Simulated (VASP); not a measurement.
Level of theory: PBE GGA + U (Dudarev), VASP's PBE PAW potentials (set 64) (plane waves; VASP 6.6.1).

VASP ran on this input.

### POSCAR
```
VN
1
    0.0000000000     2.0624650000     2.0624650000
    2.0624650000     0.0000000000     2.0624650000
    2.0624650000     2.0624650000     0.0000000000
V N
1 1
Direct
  0.0000000000   0.0000000000   0.0000000000
  0.5000000000   0.5000000000   0.5000000000
```

### INCAR
```
SYSTEM = VN
PREC = Accurate
ENCUT = 400
EDIFF = 1E-6
NELM = 100
ALGO = Normal
LREAL = .FALSE.
LASPH = .TRUE.
ISMEAR = 1
SIGMA = 0.05
GGA = PE
LMAXMIX = 4
LWAVE = .FALSE.
LCHARG = .FALSE.
ISIF = 2
LDAU = .TRUE.
LDAUTYPE = 2
LDAUL = 2 -1
LDAUU = 7.0 0
LDAUJ = 0 0
```

File KPOINTS:
```
Automatic mesh
0
Gamma
9 9 9
0 0 0
```

POTCAR, in this order: V_sv N (PBE.64 set). Program: vasp_std.

Output

File OSZICAR:
```
       N       E                     dE             d eps       ncg     rms          rms(c)
DAV:   1     0.136357916294E+03    0.13636E+03   -0.86708E+03   910   0.131E+03
DAV:   2    -0.118417369772E+02   -0.14820E+03   -0.14298E+03   980   0.388E+02
DAV:   3    -0.181857247728E+02   -0.63440E+01   -0.62971E+01   980   0.838E+01
DAV:   4    -0.182697579264E+02   -0.84033E-01   -0.83970E-01  1070   0.921E+00
DAV:   5    -0.182706089094E+02   -0.85098E-03   -0.85095E-03  1021   0.883E-01    0.288E+01
DAV:   6    -0.125896354252E+02    0.56810E+01   -0.38172E+01  1156   0.761E+01    0.822E+00
DAV:   7    -0.119749619667E+02    0.61467E+00   -0.60051E+00  1072   0.314E+01    0.772E+00
DAV:   8    -0.118859072221E+02    0.89055E-01   -0.70886E-01   979   0.119E+01    0.128E+00
DAV:   9    -0.118679769605E+02    0.17930E-01   -0.51196E-02  1003   0.326E+00    0.569E-01
DAV:  10    -0.118660489354E+02    0.19280E-02   -0.86300E-03  1018   0.135E+00    0.225E-01
DAV:  11    -0.118660136306E+02    0.35305E-04   -0.74578E-04   995   0.369E-01    0.579E-02
DAV:  12    -0.118660945842E+02   -0.80954E-04   -0.26506E-04   920   0.186E-01    0.827E-02
DAV:  13    -0.118660785845E+02    0.16000E-04   -0.14964E-04   930   0.176E-01    0.255E-02
DAV:  14    -0.118660786694E+02   -0.84901E-07   -0.13751E-05   915   0.484E-02    0.397E-03
DAV:  15    -0.118660786907E+02   -0.21360E-07   -0.60667E-07   475   0.833E-03
   1 F= -.11866079E+02 E0= -.11866014E+02  d E =-.194854E-03
```

File OUTCAR:
```
------------------------ aborting loop because EDIFF is reached ----------------------------------------
  FORCE on cell =-STRESS in cart. coord.  units (eV):
  Direction    XX          YY          ZZ          XY          YZ          ZX
  --------------------------------------------------------------------------------------
  Total        1.5275246      1.5275246      1.5275246      0.0000000      0.0000000      0.0000000
  in kB      139.4790682    139.4790682    139.4790682      0.0000000      0.0000000      0.0000000
  external PRESSURE =     139.4790682 kB  Pullay stress =       0.0000000 kB
  volume of cell :       17.55
      direct lattice vectors                 reciprocal lattice vectors
     0.000000000  2.062465000  2.062465000    -0.242428356  0.242428356  0.242428356
     2.062465000  0.000000000  2.062465000     0.242428356 -0.242428356  0.242428356
     2.062465000  2.062465000  0.000000000     0.242428356  0.242428356 -0.242428356
  FREE ENERGIE OF THE ION-ELECTRON SYSTEM (eV)
  ---------------------------------------------------
  free  energy   TOTEN  =       -11.8660786907 eV

  energy  without entropy=      -11.8658838366  energy(sigma->0) =      -11.86601374
```
(Selected blocks of OUTCAR.)

At this cut-off the stress carries a Pulay error, which pulls relaxed volumes low.

The structure comes from a computed database's VN entry; how it stands against other phases isn't given here. The cell was not relaxed at this level. The run is one of a series of settings (LDAU = .TRUE., LDAUJ = 0 0, LDAUL = 2 -1, LDAUTYPE = 2, LDAUU = 7.0 0 against the base run), some of them coarse on purpose. The run is not spin-polarised, so no magnetic state was tried.
